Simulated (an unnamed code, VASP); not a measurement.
**WO2 in two plane-wave programs**

Wanted: the spread between two codes on one cell, functional and k mesh. The cell is taken from a series of runs on this material, whose earlier steps may have relaxed, scaled, displaced or heated it; both programs get it as it stands.

Calculated with the unnamed code; plane waves, with VASP 6.6.1 beside it; LDA.

## Step 1: The structure

The cell holds 3 atoms: 1 W and 2 O. Its edges and angles: a = 2.826 Å, b = 2.826 Å, c = 28.308 Å, α = 90.0°, β = 90.0°, γ = 120.0°. Vacuum lies along c.

As a file:

```xyz
3
Lattice="2.8260 0.0000 0.0000 -1.4130 2.4474 0.0000 0.0000 0.0000 28.3080" Properties=species:S:1:pos:R:3
W     0.0000    0.0000   10.0000
O     0.0000    1.6316   11.1990
O     1.4130    0.8158    8.8010
```

## Step 2: VASP: zone-centre phonons, LDA, pair 1

Second derivatives magnify differences that forces hide, and they need a tight electronic threshold.

Lines of VASP's logs that name or quote its potential files are left out.

Contents of INCAR:

```
SYSTEM = WO2
PREC = Accurate
ENCUT = 600
EDIFF = 1E-08
NELM = 120
ISMEAR = 1
SIGMA = 0.2
LREAL = .FALSE.
ALGO = Normal
GGA = PW92
NBANDS = 15
LASPH = .TRUE.
LORBIT = 11
LWAVE = .FALSE.
LCHARG = .FALSE.
ISIF = 2
IBRION = 8
GGA_COMPAT = .FALSE.
NELMDL = -8
KPAR = 2
```

Contents of POSCAR:

```
WO2
1.0
    2.8260118481      0.0000000000      0.0000000000
   -1.4130059241      2.4473980518      0.0000000000
    0.0000000000      0.0000000000     28.3080000000
W O
1 2
Direct
    0.0000000000      0.0000000000      0.3532570298
    0.3333333333      0.6666666667      0.3956136901
    0.6666666667      0.3333333333      0.3109003695
```

Contents of KPOINTS:

```
Automatic mesh
0
Gamma
18 18 1
0 0 0
```

PAW data sets: W and O (LDA family, release 64).

Run with:

```sh
> mpirun -np 2 vasp_std
```

Numbers of over 12 decimals in the logs are rounded to 6 here.

Output:

```text
[banner, memory and clock lines left out]
running    2 mpi-ranks, on    1 nodes
 distrk:  each k-point on    1 cores,    2 groups
 distr:  one band on    1 cores,    1 groups

 POSCAR found type information on POSCAR W O
 POSCAR found :  2 types and       3 ions
|                                                                             |
|               ----> ADVICE to this user running VASP <----                  |
|                                                                             |
|     You enforced a specific xc type in the INCAR file but a different       |
|     [... a line on the potential file left out ...]
|     I HOPE YOU KNOW WHAT YOU ARE DOING!                                     |
|                                                                             |

 LDA part: xc-table for (Slater(with rela. corr.)+PW92), standard interpolation
 POSCAR, INCAR and KPOINTS ok, starting setup
 FFT: planning ... GRIDC
 FFT: planning ... GRID_SOFT
 FFT: planning ... GRID
 WAVECAR not read
 entering main loop
       N       E                     dE             d eps       ncg     rms          rms(c)
DAV:   1     0.178151556977E+03    0.17815E+03   -0.71454E+03  1118   0.991E+02
DAV:   2    -0.117817284872E+02   -0.18993E+03   -0.17622E+03  1945   0.218E+02
DAV:   3    -0.346285829593E+02   -0.22847E+02   -0.22621E+02  1545   0.977E+01
DAV:   4    -0.350160843073E+02   -0.38750E+00   -0.38549E+00  1510   0.148E+01
DAV:   5    -0.350209136937E+02   -0.48294E-02   -0.48255E-02  1488   0.152E+00
DAV:   6    -0.350210032949E+02   -0.89601E-04   -0.89583E-04  1502   0.201E-01
DAV:   7    -0.350210059218E+02   -0.26269E-05   -0.26269E-05  1565   0.283E-02
DAV:   8    -0.350210060227E+02   -0.10087E-06   -0.10067E-06  1509   0.484E-03    0.401E+01
DAV:   9    -0.309405538540E+02    0.40805E+01   -0.17539E+01  1530   0.379E+01    0.134E+01
DAV:  10    -0.307009384278E+02    0.23962E+00   -0.39730E+00  1397   0.201E+01    0.137E+01
DAV:  11    -0.304139647242E+02    0.28697E+00   -0.66312E-01  1481   0.871E+00    0.399E+00
DAV:  12    -0.304038930407E+02    0.10072E-01   -0.63679E-02  1411   0.249E+00    0.954E-01
DAV:  13    -0.304039853797E+02   -0.92339E-04   -0.17266E-03  1565   0.349E-01    0.508E-01
DAV:  14    -0.304039171053E+02    0.68274E-04   -0.66997E-04  1243   0.212E-01    0.253E-01
[...]
DAV:  22    -0.304040343201E+02   -0.97564E-06   -0.13406E-08  1336   0.517E-04    0.108E-03
DAV:  23    -0.304040351383E+02   -0.81821E-06   -0.15790E-08  1305   0.486E-04    0.453E-04
DAV:  24    -0.304040357840E+02   -0.64571E-06   -0.20476E-08  1274   0.485E-04    0.195E-04
DAV:  25    -0.304040359566E+02   -0.17262E-06   -0.24507E-09  1221   0.200E-04    0.139E-04
DAV:  26    -0.304040359889E+02   -0.32324E-07   -0.34727E-10  1248   0.117E-04    0.388E-05
DAV:  27    -0.304040360114E+02   -0.22507E-07   -0.11150E-10  1017   0.711E-05    0.414E-05
DAV:  28    -0.304040360276E+02   -0.16183E-07   -0.17629E-11  1108   0.453E-05    0.127E-05
DAV:  29    -0.304040360375E+02   -0.98639E-08    0.11575E-11  1101   0.387E-05
   1 F= -.30404036E+02 E0= -.30403526E+02  d E =-.153083E-02
 Linear response reoptimize wavefunctions to high precision
DAV:   1    -0.304040360380E+02   -0.54661E-09    0.42149E-11  1283   0.144E-05
DAV:   2    -0.304040360381E+02   -0.12733E-10    0.44024E-11  1199   0.468E-06
 Linear response DOF=           4
 Linear response progress:
  Degree of freedom:   1/  4
       N       E                     dE             d eps       ncg     rms          rms(c)
RMM:   1    -0.110080658256E+00   -0.11008E+00   -0.85909E-02  6151   0.210E+00
RMM:   2    -0.104997298311E+00    0.50834E-02   -0.48128E-03  4288   0.493E-01    0.175E-01
RMM:   3    -0.104498462980E+00    0.49884E-03   -0.30853E-04  4247   0.999E-02    0.100E-01
RMM:   4    -0.104416915655E+00    0.81547E-04   -0.37160E-04  4273   0.119E-01    0.115E-02
RMM:   5    -0.104467542074E+00   -0.50626E-04   -0.41083E-06  4617   0.122E-02    0.288E-03
RMM:   6    -0.104475408410E+00   -0.78663E-05   -0.27456E-07  4641   0.354E-03    0.719E-04
RMM:   7    -0.104475184182E+00    0.22423E-06   -0.38227E-08  4866   0.973E-04    0.227E-04
RMM:   8    -0.104475281681E+00   -0.97499E-07   -0.10222E-08  4868   0.250E-04    0.412E-05
RMM:   9    -0.104475239622E+00    0.42059E-07   -0.10622E-08  5046   0.811E-05    0.125E-05
RMM:  10    -0.104475267552E+00   -0.27930E-07    0.25878E-08  4836   0.493E-05    0.187E-06
RMM:  11    -0.104475271924E+00   -0.43723E-08    0.42744E-08  5013   0.360E-05    0.725E-07
 first order change of Fermi-energy   0.99896E-03
 force on displaced ion       1 direction 1 : -14.307   0.000   0.000
 Linear response progress:
  Degree of freedom:   2/  4
       N       E                     dE             d eps       ncg     rms          rms(c)
RMM:   1    -0.173480507385E+00   -0.17348E+00   -0.38447E-02  2960   0.258E+00
RMM:   2    -0.160713877879E+00    0.12767E-01   -0.81961E-03  1788   0.719E-01    0.185E-01
RMM:   3    -0.158683101706E+00    0.20308E-02   -0.18184E-03  1880   0.243E-01    0.115E-01
RMM:   4    -0.157989825357E+00    0.69328E-03   -0.22693E-03  1912   0.315E-01    0.589E-02
RMM:   5    -0.157984788597E+00    0.50368E-05   -0.83931E-05  1955   0.576E-02    0.219E-02
RMM:   6    -0.158071008567E+00   -0.86220E-04   -0.15554E-05  1926   0.287E-02    0.442E-03
RMM:   7    -0.158064417532E+00    0.65910E-05   -0.12877E-06  1838   0.633E-03    0.294E-03
RMM:   8    -0.158057955669E+00    0.64619E-05   -0.12593E-05  2031   0.166E-02    0.176E-03
RMM:   9    -0.158059899017E+00   -0.19433E-05   -0.65532E-07  1933   0.339E-03    0.959E-04
RMM:  10    -0.158062782286E+00   -0.28833E-05   -0.11298E-06  2071   0.374E-03    0.520E-04
RMM:  11    -0.158063250114E+00   -0.46783E-06   -0.34735E-07  2045   0.198E-03    0.252E-04
RMM:  12    -0.158063472228E+00   -0.22211E-06   -0.35517E-07  2128   0.178E-03    0.118E-04
RMM:  13    -0.158063478775E+00   -0.65464E-08    0.10901E-06  2089   0.643E-04    0.772E-05
RMM:  14    -0.158063395589E+00    0.83186E-07    0.11195E-06  2085   0.377E-04    0.341E-05
RMM:  15    -0.158063384795E+00    0.10794E-07    0.94203E-07  2067   0.222E-04    0.133E-05
RMM:  16    -0.158063478000E+00   -0.93205E-07    0.68064E-08  2043   0.143E-04    0.993E-06
RMM:  17    -0.158063458599E+00    0.19401E-07    0.13104E-07  2061   0.120E-04    0.220E-06
RMM:  18    -0.158063456116E+00    0.24833E-08    0.19023E-08  2023   0.463E-05    0.109E-06
 first order change of Fermi-energy  -0.16508E-02
 force on displaced ion       1 direction 3 :  -0.000   0.000 -38.738
 Linear response progress:
  Degree of freedom:   3/  4
       N       E                     dE             d eps       ncg     rms          rms(c)
RMM:   1    -0.350054785077E+00   -0.35005E+00    0.29414E-01 10189   0.434E+00
RMM:   2    -0.344589564559E+00    0.54652E-02   -0.72208E-03  7474   0.676E-01    0.269E-01
RMM:   3    -0.345726344160E+00   -0.11368E-02   -0.46822E-04  7184   0.145E-01    0.154E-01
RMM:   4    -0.347356746922E+00   -0.16304E-02   -0.31546E-04  6744   0.128E-01    0.170E-02
RMM:   5    -0.347228890687E+00    0.12786E-03   -0.14295E-05  8294   0.263E-02    0.376E-03
RMM:   6    -0.347176136776E+00    0.52754E-04   -0.86283E-07  7841   0.651E-03    0.132E-03
RMM:   7    -0.347169619498E+00    0.65173E-05    0.15285E-08  8701   0.188E-03    0.687E-04
RMM:   8    -0.347169283165E+00    0.33633E-06    0.30320E-07  9011   0.556E-04    0.196E-04
RMM:   9    -0.347169035254E+00    0.24791E-06    0.23589E-07  8794   0.187E-04    0.330E-05
RMM:  10    -0.347169097287E+00   -0.62033E-07   -0.37796E-08  9010   0.934E-05    0.113E-05
RMM:  11    -0.347169073288E+00    0.23998E-07    0.63545E-08  9176   0.729E-05    0.392E-06
RMM:  12    -0.347169075506E+00   -0.22180E-08    0.16658E-08  8845   0.664E-05    0.196E-06
 first order change of Fermi-energy  -0.32212E-04
 force on displaced ion       2 direction 1 :  -9.306   0.031  -0.089
 Linear response progress:
  Degree of freedom:   4/  4
       N       E                     dE             d eps       ncg     rms          rms(c)
RMM:   1    -0.414066024381E+00   -0.41407E+00    0.26168E-01  2241   0.432E+00
RMM:   2    -0.401422851755E+00    0.12643E-01   -0.67396E-03  1696   0.725E-01    0.634E-01
RMM:   3    -0.401672895706E+00   -0.25004E-03   -0.16762E-03  1868   0.280E-01    0.366E-01
RMM:   4    -0.402771216043E+00   -0.10983E-02   -0.82539E-04  1706   0.188E-01    0.120E-01
RMM:   5    -0.402784059967E+00   -0.12844E-04   -0.27882E-04  1886   0.113E-01    0.341E-02
RMM:   6    -0.402405326745E+00    0.37873E-03   -0.75133E-05  1865   0.618E-02    0.716E-03
RMM:   7    -0.402374036454E+00    0.31290E-04   -0.25409E-06  1923   0.101E-02    0.214E-03
RMM:   8    -0.402352230341E+00    0.21806E-04   -0.53568E-07  1830   0.347E-03    0.124E-03
RMM:   9    -0.402307272472E+00    0.44958E-04   -0.15765E-06  1954   0.509E-03    0.726E-04
RMM:  10    -0.402282556545E+00    0.24716E-04   -0.10888E-06  2036   0.392E-03    0.288E-04
RMM:  11    -0.402277797905E+00    0.47586E-05   -0.17316E-07  2052   0.139E-03    0.197E-04
RMM:  12    -0.402273395832E+00    0.44021E-05   -0.65010E-08  2083   0.910E-04    0.864E-05
RMM:  13    -0.402270885994E+00    0.25098E-05    0.30873E-08  2126   0.677E-04    0.422E-05
RMM:  14    -0.402269993281E+00    0.89271E-06    0.18464E-07  2075   0.250E-04    0.236E-05
RMM:  15    -0.402269341822E+00    0.65146E-06    0.71450E-08  2101   0.247E-04    0.116E-05
RMM:  16    -0.402269098258E+00    0.24356E-06   -0.43350E-09  2054   0.158E-04    0.568E-06
RMM:  17    -0.402269027056E+00    0.71202E-07   -0.49619E-09  2074   0.100E-04    0.326E-06
RMM:  18    -0.402268975088E+00    0.51968E-07    0.10976E-08  2093   0.933E-05    0.134E-06
RMM:  19    -0.402268957420E+00    0.17668E-07   -0.13713E-09  2006   0.632E-05    0.115E-06
RMM:  20    -0.402268943548E+00    0.13872E-07    0.50943E-09  1960   0.563E-05    0.618E-07
RMM:  21    -0.402268934641E+00    0.89065E-08    0.89617E-09  1976   0.529E-05    0.254E-07
 first order change of Fermi-energy  -0.31258E+01
 force on displaced ion       2 direction 3 :   0.000  -0.000 -21.983
 Linear response finished
```

OUTCAR, selected parts (step 2):

```text
ion  position               nearest neighbor table
   1  0.000  0.000  0.353-   2 2.02   3 2.02   2 2.02   3 2.02   3 2.02   2 2.02
   2  0.333  0.667  0.396-   1 2.02   1 2.02   1 2.02
   3  0.667  0.333  0.311-   1 2.02   1 2.02   1 2.02

  LATTYP: Found a hexagonal cell.
 ALAT       =     2.8260118481
 C/A-ratio  =    10.0169431416

 Subroutine GETGRP returns: Found 12 space group operations
 (whereof  6 operations were pure point group operations)

The static configuration has the point symmetry C_3v.
 The point group associated with its full space group is D_3d.

 Found     37 irreducible k-points:

   k-points           NKPTS =     37   k-points in BZ     NKDIM =     37   number of bands    NBANDS=     15

   dimension x,y,z NGX =    24 NGY =   24 NGZ =  240
   dimension x,y,z NGXF=    48 NGYF=   48 NGZF=  480

   ENCUT  =  600.0 eV  44.10 Ry    6.64 a.u.   5.64  5.64 56.54*2*pi/ulx,y,z

   NELECT =      18.0000    total number of electrons

 k-points in reciprocal lattice and weights: Automatic mesh
   0.00000000  0.00000000  0.00000000       0.003
   0.05555556 -0.00000000  0.00000000       0.019
   0.11111111 -0.00000000  0.00000000       0.019
   0.16666667  0.00000000  0.00000000       0.019
   0.22222222 -0.00000000  0.00000000       0.019
   0.27777778 -0.00000000  0.00000000       0.019
   0.33333333  0.00000000  0.00000000       0.019
   0.38888889  0.00000000  0.00000000       0.019
   0.44444444 -0.00000000  0.00000000       0.019
[...]
0.33333333  0.27777778  0.00000000       0.037
   0.33333333  0.33333333  0.00000000       0.006

 average (electrostatic) potential at core
       1 -51.9330       2 -82.0625       3 -82.0625

  Total        1.2358911      1.2358911      0.2741808     -0.0000000     -0.0000000      0.0000000
  in kB       10.1135353     10.1135353      2.2436747     -0.0000000     -0.0000000      0.0000000
  external PRESSURE =       7.4902484 kB  Pullay stress =       0.0000000 kB

  energy-cutoff  :      600.00
  volume of cell :      195.79
      direct lattice vectors                 reciprocal lattice vectors
     2.826011848  0.000000000  0.000000000     0.353855558  0.204298602  0.000000000
    -1.413005924  2.447398052  0.000000000     0.000000000  0.408597204  0.000000000
     0.000000000  0.000000000 28.308000000     0.000000000  0.000000000  0.035325703

 POSITION                                       TOTAL-FORCE (eV/Angst)
 -----------------------------------------------------------------------------------
      0.00000      0.00000     10.00000        -0.000000     -0.000000     -0.000000
     -0.00000      1.63160     11.19903         0.000000      0.000000      0.150635
      1.41301      0.81580      8.80097        -0.000000     -0.000000     -0.150635
 -----------------------------------------------------------------------------------
    total drift:                                0.000000      0.000000      0.000015

 Eigenvectors and eigenvalues of the dynamical matrix
 ----------------------------------------------------

   1 f  =   19.380345 THz   121.770298 2PiTHz  646.458720 cm-1    80.150630 meV
             X         Y         Z           dx          dy          dz
      0.000000  0.000000 10.000000    -0.000000   -0.000000    0.000000
     -0.000000  1.631599 11.199032    -0.000000   -0.000000   -0.707107
      1.413006  0.815799  8.800968     0.000000    0.000000    0.707107

   2 f  =   18.640883 THz   117.124120 2PiTHz  621.792915 cm-1    77.092461 meV
             X         Y         Z           dx          dy          dz
      0.000000  0.000000 10.000000    -0.000000   -0.000000    0.384964
     -0.000000  1.631599 11.199032    -0.000000   -0.000000   -0.652611
      1.413006  0.815799  8.800968     0.000000    0.000000   -0.652611

   3 f  =   13.211450 THz    83.009986 2PiTHz  440.686526 cm-1    54.638141 meV
             X         Y         Z           dx          dy          dz
      0.000000  0.000000 10.000000    -0.000000   -0.000000    0.000000
     -0.000000  1.631599 11.199032    -0.653832    0.269265   -0.000000
      1.413006  0.815799  8.800968     0.653832   -0.269265    0.000000

   4 f  =   13.211450 THz    83.009986 2PiTHz  440.686526 cm-1    54.638141 meV
             X         Y         Z           dx          dy          dz
      0.000000  0.000000 10.000000     0.000000    0.000000    0.000000
     -0.000000  1.631599 11.199032     0.269265    0.653832   -0.000000
      1.413006  0.815799  8.800968    -0.269265   -0.653832    0.000000

   5 f  =   11.347623 THz    71.299218 2PiTHz  378.515959 cm-1    46.929977 meV
             X         Y         Z           dx          dy          dz
      0.000000  0.000000 10.000000     0.355356   -0.146345   -0.000000
     -0.000000  1.631599 11.199032    -0.603620    0.248586    0.000000
      1.413006  0.815799  8.800968    -0.603620    0.248586   -0.000000

   6 f  =   11.347623 THz    71.299218 2PiTHz  378.515959 cm-1    46.929977 meV
             X         Y         Z           dx          dy          dz
      0.000000  0.000000 10.000000     0.146345    0.355356    0.000000
     -0.000000  1.631599 11.199032    -0.248586   -0.603620   -0.000000
      1.413006  0.815799  8.800968    -0.248586   -0.603620    0.000000

   7 f/i=    0.001410 THz     0.008858 2PiTHz    0.047024 cm-1     0.005830 meV
             X         Y         Z           dx          dy          dz
      0.000000  0.000000 10.000000     0.000000   -0.000000    0.922932
     -0.000000  1.631599 11.199032     0.000000   -0.000000    0.272211
      1.413006  0.815799  8.800968     0.000000   -0.000000    0.272211

   8 f/i=    0.008889 THz     0.055849 2PiTHz    0.296492 cm-1     0.036760 meV
             X         Y         Z           dx          dy          dz
      0.000000  0.000000 10.000000    -0.762345   -0.520707   -0.000000
     -0.000000  1.631599 11.199032    -0.224399   -0.153272   -0.000000
      1.413006  0.815799  8.800968    -0.224399   -0.153272   -0.000000

   9 f/i=    0.008889 THz     0.055849 2PiTHz    0.296492 cm-1     0.036760 meV
             X         Y         Z           dx          dy          dz
      0.000000  0.000000 10.000000    -0.520707    0.762345    0.000000
     -0.000000  1.631599 11.199032    -0.153272    0.224399    0.000000
      1.413006  0.815799  8.800968    -0.153272    0.224399    0.000000

 ELASTIC MODULI CONTR FROM IONIC RELAXATION (kBar)
 Direction    XX          YY          ZZ          XY          YZ          ZX
 --------------------------------------------------------------------------------
 XX        -538.9566      0.8984   -391.6045      0.0000    252.7269     -0.0000
 YY           0.8984   -538.9566   -391.6045      0.0000   -252.7269      0.0000
 ZZ        -391.6045   -391.6045   -570.0279      0.0000     -0.0000      0.0000
 XY           0.0000      0.0000      0.0000   -269.9275      0.0000    282.6098
 YZ         252.7269   -252.7269     -0.0000      0.0000   -236.6223      0.0000
 ZX          -0.0000      0.0000      0.0000    282.6098      0.0000   -295.8879
 --------------------------------------------------------------------------------
```

The data set W keeps the semicore shell frozen, which is cheaper and a little less accurate.

[end of part 1 of 2]

[Lines on the potential files, build, host, timing and source positions are cut from VASP's logs without a mark.]

[Logs are printed without paths, hosts, clocks, repeated set-up lines and the standing remarks that a program may print on its own settings, such as how far it seeks lower states.]

[Hosts, paths, dates, database ids (printed as entryN), source tags and the programs' standing remarks are cut or masked in the printed files.]

[VASP runs that did not converge can be left out without a line of their own.]
